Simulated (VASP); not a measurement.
These are modified Becke-Johnson potential (mBJ), VASP's PBE PAW potentials (set 64) (plane waves; VASP 6.6.1) values and carry that method's errors.

VASP input:

### POSCAR
```
Si
1
    3.7766933952     0.0000000000     0.0000000000
    0.0000000000     3.8537687706     0.0000000000
    0.0000000000     0.0000000000     5.4612628004
Si
4
Direct
  0.0000000000   0.0000000000   0.9986185972
  0.5000000000   0.0000000000   0.2513814028
  0.5000000000   0.5000000000   0.4986185972
  0.0000000000   0.5000000000   0.7513814028
```

**INCAR**
```
SYSTEM  =  Si
PREC  =  Accurate; ENCUT  =  400; LREAL  =  .False.
LASPH  =  .True.
EDIFF  =  1E-6; NELM  =  200; ALGO  =  Normal
LMIXTAU  =  .True.
ISMEAR  =  0; SIGMA  =  0.05
METAGGA  =  MBJ
ISIF  =  0
LWAVE  =  .False.; LCHARG  =  .False.; LORBIT  =  11
```

File KPOINTS:
```
Automatic mesh
0
Gamma
6 6 4
0 0 0
```

KPOINTS_OPT:
```
k-points along high-symmetry lines
15
Line-mode
Reciprocal
  0.000000   0.000000   0.000000 ! GAMMA
  0.500000   0.500000   0.000000 ! S

  0.000000   0.000000   0.000000 ! GAMMA
  0.000000   0.000000   0.500000 ! Z

  0.000000   0.000000   0.000000 ! GAMMA
  0.500000   0.000000   0.000000 ! X

  0.000000   0.000000   0.000000 ! GAMMA
  0.000000   0.500000   0.000000 ! Y

  0.000000   0.000000   0.000000 ! GAMMA
  0.500000   0.000000   0.500000 ! U

  0.000000   0.000000   0.000000 ! GAMMA
  0.000000   0.500000   0.500000 ! T

  0.500000   0.500000   0.000000 ! S
  0.500000   0.500000   0.500000 ! R

  0.000000   0.000000   0.500000 ! Z
  0.500000   0.500000   0.500000 ! R
```

POTCAR, in this order: Si (PBE.64 set). Program: vasp_std. Read from the step before: WAVECAR.

Output of the run:

**OSZICAR**
```
       N       E                     dE             d eps       ncg     rms          rms(c)
DAV:   1     0.958215081414E+02    0.95822E+02   -0.41381E+00  1152   0.210E+01    0.410E+00
DAV:   2     0.960298502511E+02    0.20834E+00   -0.54498E-01  1160   0.632E+00    0.239E+00
DAV:   3     0.965222360904E+02    0.49239E+00   -0.36386E-02  1400   0.153E+00    0.101E+00
DAV:   4     0.969540822595E+02    0.43185E+00   -0.63349E-02  1164   0.205E+00    0.308E-01
DAV:   5     0.969637865928E+02    0.97043E-02   -0.48256E-02  1164   0.188E+00    0.195E-01
DAV:   6     0.970018198043E+02    0.38033E-01   -0.15954E-02  1160   0.107E+00    0.144E-01
DAV:   7     0.970804305058E+02    0.78611E-01   -0.22333E-03  1252   0.449E-01    0.391E-02
DAV:   8     0.970709621457E+02   -0.94684E-02   -0.27533E-03  1168   0.410E-01    0.620E-02
DAV:   9     0.971059466296E+02    0.34984E-01   -0.75918E-04  1192   0.206E-01    0.392E-02
DAV:  10     0.970890168435E+02   -0.16930E-01   -0.47970E-04  1172   0.156E-01    0.276E-02
DAV:  11     0.971025483897E+02    0.13532E-01   -0.76008E-05  1240   0.634E-02    0.104E-02
DAV:  12     0.970949912428E+02   -0.75571E-02   -0.41867E-05  1208   0.479E-02    0.135E-02
DAV:  13     0.970997203295E+02    0.47291E-02   -0.13427E-05  1248   0.264E-02    0.118E-03
DAV:  14     0.970996027460E+02   -0.11758E-03   -0.37974E-06  1224   0.139E-02    0.129E-03
DAV:  15     0.970997072205E+02    0.10447E-03   -0.10506E-07   644   0.297E-03    0.114E-03
DAV:  16     0.971000784095E+02    0.37119E-03   -0.43834E-08   644   0.160E-03    0.235E-04
DAV:  17     0.971001381537E+02    0.59744E-04   -0.11911E-08   648   0.954E-04    0.187E-04
DAV:  18     0.971002664610E+02    0.12831E-03   -0.25459E-09   620   0.475E-04    0.216E-05
DAV:  19     0.971002550018E+02   -0.11459E-04   -0.17122E-09   624   0.362E-04    0.763E-05
DAV:  20     0.971002621782E+02    0.71764E-05   -0.23658E-10   616   0.115E-04    0.524E-05
DAV:  21     0.971002592838E+02   -0.28944E-05   -0.65322E-11   624   0.817E-05    0.413E-05
DAV:  22     0.971002717431E+02    0.12459E-04   -0.36988E-11   620   0.576E-05    0.678E-06
DAV:  23     0.971002780665E+02    0.63234E-05   -0.82304E-12   620   0.282E-05    0.936E-06
DAV:  24     0.971002751565E+02   -0.29100E-05   -0.86490E-12   616   0.266E-05    0.442E-06
DAV:  25     0.971002761957E+02    0.10392E-05   -0.15097E-12   620   0.905E-06    0.267E-06
DAV:  26     0.971002771155E+02    0.91980E-06   -0.75626E-13   616   0.907E-06
   1 F= 0.97100277E+02 E0= 0.97100277E+02  d E =-.797984E-15
       N       E                     dE             ncg
       N       E                     dE             ncg
       N       E                     dE             ncg
```

OUTCAR:
```
------------------------ aborting loop because EDIFF is reached ----------------------------------------
  volume of cell :       79.49
      direct lattice vectors                 reciprocal lattice vectors
     3.776693395  0.000000000  0.000000000     0.264781886  0.000000000  0.000000000
     0.000000000  3.853768771  0.000000000     0.000000000  0.259486248  0.000000000
     0.000000000  0.000000000  5.461262800     0.000000000  0.000000000  0.183107834
 POSITION                                       TOTAL-FORCE (eV/Angst)
 -----------------------------------------------------------------------------------
      0.00000      0.00000      5.45372         0.000000      0.000000      0.234103
      1.88835      0.00000      1.37286        -0.000000      0.000000     -0.234103
      1.88835      1.92688      2.72309         0.000000     -0.000000      0.234103
      0.00000      1.92688      4.10349        -0.000000      0.000000     -0.234103
 -----------------------------------------------------------------------------------
    total drift:                               -0.000000     -0.000000      0.000000
  FREE ENERGIE OF THE ION-ELECTRON SYSTEM (eV)
  ---------------------------------------------------
  free  energy   TOTEN  =        97.1002771155 eV

  energy  without entropy=       97.1002771155  energy(sigma->0) =       97.10027712

     CMBJ =    1.0000

     CMBJA=   -0.0120

     CMBJB=    1.0230

     CMBJE=    0.5000

    CMBJ =    1.1318

 total charge

# of ion       s       p       d       tot
------------------------------------------
    1        0.668   0.930   0.000   1.598
    2        0.668   0.930   0.000   1.598
    3        0.668   0.930   0.000   1.598
    4        0.668   0.930   0.000   1.598
--------------------------------------------------
tot          2.673   3.718   0.000   6.392
```
(Selected blocks of OUTCAR.)

**OUTCAR**
```
 val. band max:        5.5700194954   @ k =   0.0000   0.0000   0.0000

 cond. band min:       6.7461742444   @ k =   0.0000   0.0000   0.0000


 Fermi energy:         5.8260787293

 k-point     1 :       0.0000    0.0000    0.0000
  band No.  band energies     occupation
      1      -6.3936      2.00000
      2      -2.3312      2.00000
      3      -2.2561      2.00000
      4       2.6132      2.00000
      5       2.8873      2.00000
      6       5.3567      2.00000
      7       5.3640      2.00000
      8       5.5700      2.00000
      9       6.7462      0.00000
     10       7.0502      0.00000
     11       8.5121      0.00000
     12       8.6300      0.00000

 k-point     2 :       0.1667    0.0000    0.0000
  band No.  band energies     occupation
      1      -6.1440      2.00000
      2      -2.3725      2.00000
      3      -2.0592      2.00000
      4       1.8863      2.00000
      5       2.8101      2.00000
      6       4.0668      2.00000
      7       4.6483      2.00000
      8       5.2577      2.00000
      9       6.9776      0.00000
     10       8.7789      0.00000
     11       8.9063      0.00000
     12       8.9245      0.00000

 k-point     3 :       0.3333    0.0000    0.0000
  band No.  band energies     occupation
      1      -5.4148      2.00000
      2      -3.0654      2.00000
      3      -1.2477      2.00000
      4       1.2372      2.00000
      5       1.9058      2.00000
      6       3.1900      2.00000
      7       3.3638      2.00000
      8       4.8611      2.00000
      9       7.6361      0.00000
     10       9.1197      0.00000
     11       9.5767      0.00000
     12       9.6476      0.00000

 k-point     4 :       0.5000    0.0000    0.0000
  band No.  band energies     occupation
      1      -4.2921      2.00000
      2      -4.2921      2.00000
      3       0.0874      2.00000
      4       0.0874      2.00000
      5       1.8656      2.00000
      6       1.8656      2.00000
...
```

mBJ is a potential without an energy functional, so only the levels count. The band edges printed above are those of the 6×6×4 mesh, in the folded zone of this four-atom cell, and the mesh misses the conduction-band minimum. Along the KPOINTS_OPT lines it lies at 6.643 eV, 0.86 of the way from Γ to S, so the gap is indirect, 1.07 eV.

The compound is Si in the diamond structure. This cell is a film held at an in-plane strain of -2 % and +0 %.
